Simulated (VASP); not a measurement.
**VASP 6.6.1 run: CdCl₂**

INCAR

```
LWAVE = .FALSE.
NSW = 0
ENCUT = 520
GGA = PE
LASPH = .TRUE.
EDIFF = 1E-7
LREAL = .FALSE.
ISIF = 2
LCHARG = .FALSE.
NBANDS = 14
SIGMA = 0.02
NELM = 95
PREC = Accurate
ISMEAR = -1
IBRION = -1
```

KPOINTS

```
KPOINTS created by Atomic Simulation Environment
0
Gamma
8 8 8
0 0 0
```

POSCAR

```
Cd Cl
 1.0000000000000000
     0.0000000000000000    3.2615262899999999    3.2289110271000001
     3.2615262899999999    0.0000000000000000    3.2289110271000001
     3.2615262899999999    3.2615262899999999    0.0000000000000000
 Cd  Cl
   1   2
Cartesian
  0.0000000000000000  0.0000000000000000  0.0000000000000000
  1.6307631449999997  1.6307631449999997  1.6144555135500001
  4.8922894350000004  4.8922894350000004  4.8433665406499999
```

The recommended PBE PAW datasets give the neutral cell 26 valence electrons.

Command

```
mpirun -np 1 vasp_std
```

OSZICAR

```
N       E                     dE             d eps       ncg     rms          rms(c)
DAV:   1     0.201641616871E+03    0.20164E+03   -0.13348E+04  1668   0.170E+03
DAV:   2     0.480145356698E+01   -0.19684E+03   -0.19441E+03  2210   0.373E+02
DAV:   3    -0.763598005539E+01   -0.12437E+02   -0.12134E+02  1766   0.972E+01
DAV:   4    -0.782655879737E+01   -0.19058E+00   -0.19057E+00  1898   0.122E+01
DAV:   5    -0.782946701158E+01   -0.29082E-02   -0.29082E-02  1754   0.153E+00    0.715E+00
DAV:   6    -0.705752382113E+01    0.77194E+00   -0.17572E+00  2300   0.197E+01    0.587E+00
DAV:   7    -0.699195420381E+01    0.65570E-01   -0.48508E-01  1652   0.612E+00    0.304E+00
DAV:   8    -0.699120634810E+01    0.74786E-03   -0.75625E-02  1694   0.406E+00    0.569E-01
DAV:   9    -0.699013298770E+01    0.10734E-02   -0.25908E-02  1658   0.237E+00    0.256E-01
DAV:  10    -0.698953977747E+01    0.59321E-03   -0.28191E-03  1652   0.725E-01    0.515E-02
DAV:  11    -0.698949824946E+01    0.41528E-04   -0.55597E-04  1676   0.265E-01    0.265E-02
DAV:  12    -0.698951298927E+01   -0.14740E-04   -0.47344E-05  1760   0.746E-02    0.112E-02
DAV:  13    -0.698951259631E+01    0.39296E-06   -0.36242E-06  1802   0.146E-02    0.581E-03
DAV:  14    -0.698951327062E+01   -0.67431E-06   -0.17660E-06  1658   0.108E-02    0.308E-03
DAV:  15    -0.698951321486E+01    0.55756E-07   -0.44589E-08   826   0.257E-03
   1 F= -.69895132E+01 E0= -.69895132E+01  d E =-.292828E-11
```

From OUTCAR

```
k-points           NKPTS =     59   k-points in BZ     NKDIM =     59   number of bands    NBANDS=     14

   NELECT =      26.0000    total number of electrons

   dimension x,y,z NGX =    36 NGY =   36 NGZ =   36
   dimension x,y,z NGXF=    72 NGYF=   72 NGZF=   72

  energy-cutoff  :      520.00
  volume of cell :       68.70
      direct lattice vectors                 reciprocal lattice vectors
     0.000000000  3.261526290  3.228911027    -0.153302459  0.153302459  0.154850969
     3.261526290  0.000000000  3.228911027     0.153302459 -0.153302459  0.154850969
     3.261526290  3.261526290  0.000000000     0.153302459  0.153302459 -0.154850969

 k-points in reciprocal lattice and weights: KPOINTS created by Atomic Simulation Env
   0.00000000  0.00000000  0.00000000       0.002
   0.12500000  0.00000000  0.00000000       0.016
   0.25000000  0.00000000  0.00000000       0.016
   0.37500000  0.00000000  0.00000000       0.016
   0.50000000  0.00000000  0.00000000       0.008
   0.12500000  0.12500000  0.00000000       0.004
   0.25000000  0.12500000  0.00000000       0.016
   0.37500000  0.12500000  0.00000000       0.016
   ...

 E-fermi :   1.5683

 k-point     1 :       0.0000    0.0000    0.0000
  band No.  band energies     occupation
      1     -13.3982      2.00000
      2     -11.7689      2.00000
      3      -6.1743      2.00000
      4      -6.1743      2.00000
      5      -6.1738      2.00000
      6      -5.8265      2.00000
      7      -5.8263      2.00000
      8      -0.8107      2.00000
      9      -0.7560      2.00000
     10      -0.7560      2.00000
     11       0.1648      2.00000
     12       0.1648      2.00000
     13       0.2802      2.00000
     14       2.6708      0.00000

 k-point     2 :       0.1250    0.0000    0.0000
  band No.  band energies     occupation
      1     -13.3338      2.00000
      2     -11.8419      2.00000
      3      -6.1561      2.00000
      4      -6.1556      2.00000
      5      -6.0863      2.00000
      6      -5.8284      2.00000
      7      -5.8284      2.00000
      8      -1.0539      2.00000
      9      -0.8268      2.00000
     10      -0.8005      2.00000
     11      -0.1480      2.00000
     12       0.0974      2.00000
     13       0.1726      2.00000
     14       3.2578      0.00000

 k-point     3 :       0.2500    0.0000    0.0000
  band No.  band energies     occupation
      1     -13.1538      2.00000
      2     -12.0347      2.00000
      3      -6.1156      2.00000
      4      -6.1142      2.00000
      5      -5.8916      2.00000
      6      -5.8288      2.00000
      7      -5.8279      2.00000
      8      -1.6434      2.00000
      9      -0.9158      2.00000
     10      -0.9077      2.00000
     11      -0.6310      2.00000
     12      -0.0586      2.00000
     13      -0.0108      2.00000
     14       4.2154      0.00000

 k-point     4 :       0.3750    0.0000    0.0000
  band No.  band energies     occupation
      1     -12.8947      2.00000
      2     -12.2962      2.00000
      3      -6.0823      2.00000
      4      -6.0798      2.00000
      5      -5.8198      2.00000
      6      -5.8176      2.00000
      7      -5.7312      2.00000
      8      -2.0589      2.00000
      9      -1.0360      2.00000
     10      -1.0162      2.00000
     11      -0.9997      2.00000
     12      -0.2048      2.00000
     13      -0.1836      2.00000
     14       4.8842      0.00000

 ...

  Total        0.8563894      0.8563894      1.2912915      0.0000000     -0.0000000      0.0000000
  in kB       19.9734938     19.9734938     30.1166766      0.0000000     -0.0000000      0.0000000
  external PRESSURE =      23.3545547 kB  Pullay stress =       0.0000000 kB

 POSITION                                       TOTAL-FORCE (eV/Angst)
 -----------------------------------------------------------------------------------
      0.00000      0.00000      0.00000         0.000000     -0.000000      0.000000
      1.63076      1.63076      1.61446        -0.000000     -0.000000     -0.000000
      4.89229      4.89229      4.84337         0.000000      0.000000      0.000000
 -----------------------------------------------------------------------------------
    total drift:                                0.000000      0.000000      0.000000

  FREE ENERGIE OF THE ION-ELECTRON SYSTEM (eV)
  ---------------------------------------------------
  free  energy   TOTEN  =        -6.9895132149 eV

  energy  without entropy=       -6.9895132149  energy(sigma->0) =       -6.98951321
```

It converged. Results: gap between bands v and c on the k mesh 1.55 eV; least direct gap on the k mesh 2.39 eV; pressure 2.3 GPa. Band v is the last that the valence electrons fill when counted band by band, and c is the next.

On sound settings PBE gives a gap of 1.55 eV on its mesh and a pressure of 2.3 GPa for the intended cell.

The run took about 46 s on one core of a shared host (Intel Xeon Platinum 8488C) and held 0.23 GiB at most.
